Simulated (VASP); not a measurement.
## Sr (Strontium) with PBE + D3(BJ): from relaxation to properties

What structure does Sr (Strontium) take at this level, and what are its properties? The steps: full relaxation (PBE + D3(BJ)), second relaxation, single point with fields (PBE + D3(BJ)), bands along the symmetry lines (PBE + D3(BJ)), density of states (PBE + D3(BJ)), volume scan with PBE + D3(BJ), fit for PBE + D3(BJ) and optical spectrum (PBE + D3(BJ)). The start is a cell from a database of measured crystal structures.

Method: PBE with D3(BJ); plane waves and PAW (Sr_sv), in VASP 6.6.1.

## Step 1: The structure

Before any relaxation, the start is as follows. It takes space group Fm-3m (No. 225, cubic). Conventional cell: a = 6.085 Å, b = 6.085 Å, c = 6.085 Å, α = 90.00°, β = 90.00°, γ = 90.00°. Nearest to Sr lie 12 Sr at 4.30 Å.

Coordinates:

```xyz
1
Lattice="0.0000 3.0423 3.0423 3.0423 0.0000 3.0423 3.0423 3.0423 0.0000" Properties=species:S:1:pos:R:3 pbc="T T T"
Sr    0.0000    0.0000    0.0000
```

## Step 2: Full relaxation (PBE + D3(BJ))

Properties are meant for the cell that this level of theory prefers, so cell and atoms are relaxed first (ISIF = 3) until forces and stress are small; EDIFFG sets the threshold. PBE, the usual starting point, adds the gradient of the density. A dispersion term adds the long-range attraction that semilocal functionals lack. D3 with Becke-Johnson damping keeps a finite attraction at short range.

Input file INCAR:

```
SYSTEM = Sr
PREC = Accurate
ENCUT = 400
EDIFF = 1E-06
NELM = 100
ISMEAR = 1
SIGMA = 0.2
LREAL = .FALSE.
ALGO = Normal
GGA = PE
IVDW = 12
NBANDS = 11
LORBIT = 11
LWAVE = .FALSE.
LCHARG = .FALSE.
KPAR = 2
IBRION = 2
NSW = 60
ISIF = 3
EDIFFG = -0.01
```

Input file POSCAR:

```
Sr
1.0
    0.0000000000      3.0423500000      3.0423500000
    3.0423500000      0.0000000000      3.0423500000
    3.0423500000      3.0423500000      0.0000000000
Sr
1
Direct
    0.0000000000      0.0000000000      0.0000000000
```

Input file KPOINTS:

```
Automatic mesh
0
Gamma
8 8 8
0 0 0
```

The projector-augmented-wave data sets are Sr_sv (PBE family, release 64).

Command:

```
mpirun -np 2 vasp_std
```

Output:

```text
[banner, memory and clock lines left out]
running    2 mpi-ranks, on    1 nodes
 distrk:  each k-point on    1 cores,    2 groups
 distr:  one band on    1 cores,    1 groups

 POSCAR found type information on POSCAR Sr
 POSCAR found :  1 types and       1 ions
 LDA part: xc-table for (Slater+PW92), standard interpolation
 POSCAR, INCAR and KPOINTS ok, starting setup
 FFT: planning ... GRIDC
 FFT: planning ... GRID_SOFT
 FFT: planning ... GRID
 WAVECAR not read
 entering main loop
       N       E                     dE             d eps       ncg     rms          rms(c)
DAV:   1     0.292536233673E+02    0.29254E+02   -0.40587E+03   638   0.632E+02
DAV:   2    -0.319367340165E+00   -0.29573E+02   -0.29125E+02   770   0.131E+02
DAV:   3    -0.159737007759E+01   -0.12780E+01   -0.12613E+01   956   0.203E+01
DAV:   4    -0.163634422226E+01   -0.38974E-01   -0.38984E-01   817   0.358E+00
DAV:   5    -0.163764964691E+01   -0.13054E-02   -0.13054E-02   904   0.462E-01    0.110E+01
DAV:   6    -0.163836922886E+01   -0.71958E-03   -0.63037E-03   750   0.876E-01    0.620E+00
DAV:   7    -0.163894416670E+01   -0.57494E-03   -0.11082E-02   683   0.113E+00    0.276E-01
DAV:   8    -0.163892091939E+01    0.23247E-04   -0.13931E-03   999   0.208E-01    0.692E-02
DAV:   9    -0.163894031135E+01   -0.19392E-04   -0.15238E-05   763   0.342E-02    0.294E-02
DAV:  10    -0.163895505787E+01   -0.14747E-04   -0.47978E-06   779   0.186E-02    0.403E-03
DAV:  11    -0.163895381233E+01    0.12455E-05   -0.37222E-07   484   0.489E-03    0.373E-03
DAV:  12    -0.163895361738E+01    0.19495E-06   -0.55881E-08   406   0.177E-03
   1 F= -.18298834E+01 E0= -.18307531E+01  d E =-.182988E+01
 curvature:   0.00 expect dE= 0.000E+00 dE for cont linesearch  0.000E+00
 trial: gam= 0.00000 g(F)=  0.000E+00 g(S)=  0.135E-01 ort = 0.000E+00 (trialstep = 0.100E+01)
 search vector abs. value=  0.135E-01
 bond charge predicted
       N       E                     dE             d eps       ncg     rms          rms(c)
DAV:   1    -0.175959979083E+01   -0.12065E+00   -0.30789E+00   776   0.125E+01    0.228E+00
DAV:   2    -0.167265401706E+01    0.86946E-01   -0.31569E-01   732   0.424E+00    0.111E+00
DAV:   3    -0.163497393022E+01    0.37680E-01   -0.18933E-01   973   0.240E+00    0.869E-01
DAV:   4    -0.163776577971E+01   -0.27918E-02   -0.41251E-03   719   0.504E-01    0.349E-01
DAV:   5    -0.164010278727E+01   -0.23370E-02   -0.34785E-03  1110   0.336E-01    0.158E-01
DAV:   6    -0.164050475214E+01   -0.40196E-03   -0.87054E-04  1082   0.161E-01    0.303E-02
DAV:   7    -0.164050133621E+01    0.34159E-05   -0.69418E-05  1177   0.450E-02    0.228E-02
DAV:   8    -0.164049633887E+01    0.49973E-05   -0.67042E-06  1164   0.153E-02    0.724E-03
DAV:   9    -0.164049503139E+01    0.13075E-05   -0.33112E-07   430   0.532E-03    0.151E-03
DAV:  10    -0.164049474548E+01    0.28590E-06   -0.10374E-07   346   0.215E-03
   2 F= -.18398859E+01 E0= -.18413609E+01  d E =-.100026E-01
[...]
3 F= -.18424070E+01 E0= -.18443934E+01  d E =-.125236E-01
 curvature:  -0.91 expect dE=-0.204E-04 dE for cont linesearch -0.204E-04
 ZBRENT: extrapolating
 opt :   1.7986  next Energy=    -1.842427 (dE=-0.125E-01)
 bond charge predicted
       N       E                     dE             d eps       ncg     rms          rms(c)
DAV:   1    -0.163648294258E+01    0.21195E-04   -0.15712E-02   773   0.897E-01    0.185E-01
DAV:   2    -0.163603199992E+01    0.45094E-03   -0.16334E-03   724   0.306E-01    0.824E-02
DAV:   3    -0.163582804354E+01    0.20396E-03   -0.79541E-04   949   0.156E-01    0.654E-02
DAV:   4    -0.163585260045E+01   -0.24557E-04   -0.16331E-05   746   0.279E-02    0.293E-02
DAV:   5    -0.163586916650E+01   -0.16566E-04   -0.56183E-05   842   0.365E-02    0.717E-03
DAV:   6    -0.163587075098E+01   -0.15845E-05   -0.18291E-06   631   0.965E-03    0.207E-03
DAV:   7    -0.163587072868E+01    0.22304E-07   -0.94632E-08   331   0.246E-03
   4 F= -.18424235E+01 E0= -.18444610E+01  d E =-.125401E-01
 curvature:  -0.87 expect dE=-0.384E-06 dE for cont linesearch -0.384E-06
 trial: gam= 0.00000 g(F)=  0.491E-63 g(S)=  0.443E-06 ort =-0.774E-04 (trialstep = 0.116E+01)
 search vector abs. value=  0.443E-06
 reached required accuracy - stopping structural energy minimisation
```

Elapsed: 38 s, on 2 MPI ranks of AMD EPYC 7R43, shared host; peak memory 0.29 GiB.

The logs omit lines about the potential files and the build; timing stands in the text.

From OUTCAR (step 2):

```text
ion  position               nearest neighbor table
   1  0.000  0.000  0.000-

  LATTYP: Found a face centered cubic cell.
 ALAT       =     6.0847000000

 Subroutine GETGRP returns: Found 48 space group operations
 (whereof 48 operations were pure point group operations)

The static configuration has the point symmetry O_h .

 Found     29 irreducible k-points:

   k-points           NKPTS =     29   k-points in BZ     NKDIM =     29   number of bands    NBANDS=     11

   dimension x,y,z NGX =    28 NGY =   28 NGZ =   28
   dimension x,y,z NGXF=    56 NGYF=   56 NGZF=   56

   ENCUT  =  400.0 eV  29.40 Ry    5.42 a.u.   7.02  7.02  7.02*2*pi/ulx,y,z

   NELECT =      10.0000    total number of electrons

 k-points in reciprocal lattice and weights: Automatic mesh
   0.00000000  0.00000000  0.00000000       0.002
   0.12500000  0.00000000  0.00000000       0.016
   0.25000000  0.00000000  0.00000000       0.016
   0.37500000  0.00000000  0.00000000       0.016
   0.50000000  0.00000000  0.00000000       0.008
   0.12500000  0.12500000  0.00000000       0.012
   0.25000000  0.12500000  0.00000000       0.047
   0.37500000  0.12500000  0.00000000       0.047
   0.50000000  0.12500000  0.00000000       0.047
[...]
-0.37500000  0.50000000  0.12500000       0.023
  -0.25000000  0.50000000  0.25000000       0.012

 Edisp (eV)   -0.20590

 average (electrostatic) potential at core
       1 -40.7037

 E-fermi :   1.7760

 k-point     1 :       0.0000    0.0000    0.0000
  band No.  band energies     occupation
      1     -34.7306      2.00000
      2     -16.6057      2.00000
      3     -16.6057      2.00000
      4     -16.6057      2.00000
      5      -1.9498      2.00000
      6       4.1861     -0.00000
      7       4.1861     -0.00000
      8       4.1861     -0.00000
      9       5.7438     -0.00000
     10       5.7438     -0.00000
    ...

 k-point     2 :       0.1250    0.0000    0.0000
  band No.  band energies     occupation
      1     -34.7280      2.00000
      2     -16.6419      2.00000
      3     -16.6106      2.00000
      4     -16.6106      2.00000
      5      -1.6866      2.00000
      6       3.8038     -0.00000
      7       4.2996     -0.00000
      8       4.2996     -0.00000
      9       5.5999     -0.00000
     10       5.5999     -0.00000
    ...

 k-point     3 :       0.2500    0.0000    0.0000
  band No.  band energies     occupation
      1     -34.7215      2.00000
      2     -16.7276      2.00000
      3     -16.6221      2.00000
      4     -16.6221      2.00000
      5      -0.9609      2.00000
      6       3.0667     -0.00000
      7       4.3452     -0.00000
      8       4.3452     -0.00000
      9       5.6857     -0.00000
     10       5.6857     -0.00000
    ...

 Edisp (eV)   -0.20655

  Total       0.00175     0.00175     0.00175     0.00000    -0.00000    -0.00000
  in kB       0.05397     0.05397     0.05397     0.00000    -0.00000    -0.00000
  external pressure =        0.05 kB  Pullay stress =        0.00 kB

  energy-cutoff  :      400.00
  volume of cell :       51.95
      direct lattice vectors                 reciprocal lattice vectors
    -0.000000000  2.961634535  2.961634535    -0.168825692  0.168825692  0.168825692
     2.961634535  0.000000000  2.961634535     0.168825692 -0.168825692  0.168825692
     2.961634535  2.961634535 -0.000000000     0.168825692  0.168825692 -0.168825692

 POSITION                                       TOTAL-FORCE (eV/Angst)
 -----------------------------------------------------------------------------------
      0.00000      0.00000      0.00000         0.000000      0.000000      0.000000
 -----------------------------------------------------------------------------------
    total drift:                               -0.000000     -0.000000     -0.000000

  FREE ENERGIE OF THE ION-ELECTRON SYSTEM (eV)
  ---------------------------------------------------
  free  energy   TOTEN  =        -1.8424234766 eV

  energy  without entropy=       -1.8485360195  energy(sigma->0) =       -1.84446099

 reached required accuracy - stopping structural energy minimisation

 total charge
# of ion       s       p       d       tot
------------------------------------------
    1        2.067   5.708   0.144   7.919

[... 3 further parts left out ...]
```

CONTCAR:

```
Sr
   1.00000000000000
    -0.0000000000000000    2.9616345354289080    2.9616345354289080
     2.9616345354289080    0.0000000000000000    2.9616345354289080
     2.9616345354289080    2.9616345354289080   -0.0000000000000000
  Sr
     1
Direct
     0.0000000000000000    0.0000000000000000    0.0000000000000000
```

The k-mesh is coarse for a metal. Dispersion corrections of this kind ignore metallic screening and tend to overbind metals. The run keeps the 48 symmetry operations of its start, so it cannot find a distortion of lower symmetry.

Relaxation path:

| step | energy less that of the first step (eV) | largest force (eV/Å) | pressure (GPa) | volume (Å³) |
| --- | --- | --- | --- | --- |
| 1 | 0.0000 | 0.0000 | -0.87 | 56.32 |
| 2 | -0.0100 | 0.0000 | -0.42 | 53.86 |
| 3 | -0.0125 | 0.0000 | -0.04 | 52.12 |
| 4 | -0.0125 | 0.0000 | 0.01 | 51.95 |

| conventional cell, symmetrised | before | after | change |
| --- | --- | --- | --- |
| a (Å) | 6.085 | 5.923 | -2.7 % |
| b (Å) | 6.085 | 5.923 | -2.7 % |
| c (Å) | 6.085 | 5.923 | -2.7 % |
| volume (Å³/atom) | 56.32 | 51.95 | -7.7 % |

Final coordinates:

```
Sr
1.0
     0.00000    2.96163    2.96163
     2.96163    0.00000    2.96163
     2.96163    2.96163    0.00000
Sr
1
Direct
  0.00000 0.00000 0.00000
```

This step gave:

```yaml
electrons: 10
bands: 11
irreducible_k_points: 29
symmetry_operations: 48
free_energy_toten: -1.842 eV
energy_at_zero_smearing: -1.844 eV
fermi_energy: 1.776 eV
pressure: 0.005397 GPa
metallic: yes
scf_cycles_over_all_ionic_steps: 38
```

It ends with forces that vanish by symmetry and a pressure of 0.01 GPa. The volume lies -7.7 % from that of the database's start, which holds the thermal and zero-point expansion of its experiment.

## Step 3: Second relaxation

A relaxation keeps the plane waves of the cell it began with, so it is repeated from the new cell, on a basis made for it.

INCAR is that of step 2.

Input file POSCAR:

```
Sr
1.0
    0.0000000000      2.9616345354      2.9616345354
    2.9616345354      0.0000000000      2.9616345354
    2.9616345354      2.9616345354      0.0000000000
Sr
1
Direct
    0.0000000000      0.0000000000      0.0000000000
```

KPOINTS is that of step 2.

Command:

```
mpirun -np 2 vasp_std
```

Output:

```text
[... set-up lines as in an earlier step ...]
 entering main loop
       N       E                     dE             d eps       ncg     rms          rms(c)
DAV:   1     0.306591517640E+02    0.30659E+02   -0.41863E+03   638   0.641E+02
DAV:   2    -0.244815222639E+00   -0.30904E+02   -0.30117E+02   753   0.137E+02
DAV:   3    -0.157552729183E+01   -0.13307E+01   -0.13163E+01   908   0.217E+01
DAV:   4    -0.163514424969E+01   -0.59617E-01   -0.59511E-01   821   0.443E+00
DAV:   5    -0.163699375847E+01   -0.18495E-02   -0.18495E-02   916   0.628E-01    0.116E+01
DAV:   6    -0.163585128407E+01    0.11425E-02   -0.62404E-03   759   0.855E-01    0.657E+00
DAV:   7    -0.163514060582E+01    0.71068E-03   -0.10552E-02   741   0.109E+00    0.262E-01
DAV:   8    -0.163512137517E+01    0.19231E-04   -0.11711E-03  1003   0.192E-01    0.677E-02
DAV:   9    -0.163513879676E+01   -0.17422E-04   -0.95516E-06   748   0.296E-02    0.280E-02
DAV:  10    -0.163514953011E+01   -0.10733E-04   -0.38952E-06   790   0.177E-02    0.426E-03
DAV:  11    -0.163514881856E+01    0.71155E-06   -0.21058E-07   447   0.410E-03
   1 F= -.18417016E+01 E0= -.18437385E+01  d E =-.184170E+01
 curvature:   0.00 expect dE= 0.000E+00 dE for cont linesearch  0.000E+00
 trial: gam= 0.00000 g(F)=  0.000E+00 g(S)=  0.130E-05 ort = 0.000E+00 (trialstep = 0.100E+01)
 search vector abs. value=  0.130E-05
 reached required accuracy - stopping structural energy minimisation
```

Elapsed: 10 s, on 2 MPI ranks; peak memory 0.27 GiB.

OUTCAR, selected parts (step 3):

```text
  LATTYP: Found a face centered cubic cell.
 ALAT       =     5.9232690708

The static configuration has the point symmetry O_h .

 Found     29 irreducible k-points:

   ENCUT  =  400.0 eV  29.40 Ry    5.42 a.u.   6.83  6.83  6.83*2*pi/ulx,y,z

   NELECT =      10.0000    total number of electrons

 E-fermi :   1.7759

 k-point     1 :       0.0000    0.0000    0.0000
  band No.  band energies     occupation
      1     -34.7307      2.00000
      2     -16.6055      2.00000
      3     -16.6055      2.00000
      4     -16.6055      2.00000
      5      -1.9502      2.00000
      6       4.1862     -0.00000
      7       4.1862     -0.00000
      8       4.1862     -0.00000
      9       5.7439     -0.00000
     10       5.7439     -0.00000
    ...

 k-point     2 :       0.1250    0.0000    0.0000
  band No.  band energies     occupation
      1     -34.7280      2.00000
      2     -16.6416      2.00000
      3     -16.6102      2.00000
      4     -16.6102      2.00000
      5      -1.6870      2.00000
      6       3.8039     -0.00000
      7       4.2997     -0.00000
      8       4.2997     -0.00000
      9       5.6000     -0.00000
     10       5.6000     -0.00000
    ...

 Edisp (eV)   -0.20655

  Total       0.00300     0.00300     0.00300     0.00000    -0.00000     0.00000
  in kB       0.09252     0.09252     0.09252     0.00000    -0.00000     0.00000
  external pressure =        0.09 kB  Pullay stress =        0.00 kB

  energy-cutoff  :      400.00
  volume of cell :       51.95
      direct lattice vectors                 reciprocal lattice vectors
     0.000000000  2.961634535  2.961634535    -0.168825692  0.168825692  0.168825692
     2.961634535  0.000000000  2.961634535     0.168825692 -0.168825692  0.168825692
     2.961634535  2.961634535  0.000000000     0.168825692  0.168825692 -0.168825692

  FREE ENERGIE OF THE ION-ELECTRON SYSTEM (eV)
  ---------------------------------------------------
  free  energy   TOTEN  =        -1.8417015665 eV

  energy  without entropy=       -1.8478122990  energy(sigma->0) =       -1.84373848

 total charge
# of ion       s       p       d       tot
------------------------------------------
    1        2.067   5.706   0.144   7.917

[... 7 parts as in an earlier step ...]

[... 5 further parts left out ...]
```

CONTCAR:

```
Sr
   1.00000000000000
     0.0000000000000000    2.9616345354000000    2.9616345354000000
     2.9616345354000000    0.0000000000000000    2.9616345354000000
     2.9616345354000000    2.9616345354000000    0.0000000000000000
  Sr
     1
Direct
     0.0000000000000000    0.0000000000000000    0.0000000000000000
```

Little changed from the start: no atom moved by 0.005 Å and no cell edge by 0.1 %.

Numbers from this step:

- pressure: 0.009252 GPa
- SCF cycles over all ionic steps: 11

It ends with forces that vanish by symmetry and a pressure of 0.01 GPa. The volume moved by under 0.01 %: the run met its threshold at the first step.

(Continued in part 2 of 4.)

[Lines on the potential files, build, host, timing and source positions are cut from VASP's logs without a mark.]

[Logs are printed without paths, hosts, clocks, repeated set-up lines and the standing remarks that a program may print on its own settings, such as how far it seeks lower states.]

[Hosts, paths, dates, database ids (printed as entryN), source tags and the programs' standing remarks are cut or masked in the printed files.]

[A measured line is paired with the nearest computed mode of its activity, which favours agreement.]

[In band tables of VASP the shares of atoms and orbitals are scaled to a sum of 1 inside the atoms' spheres.]
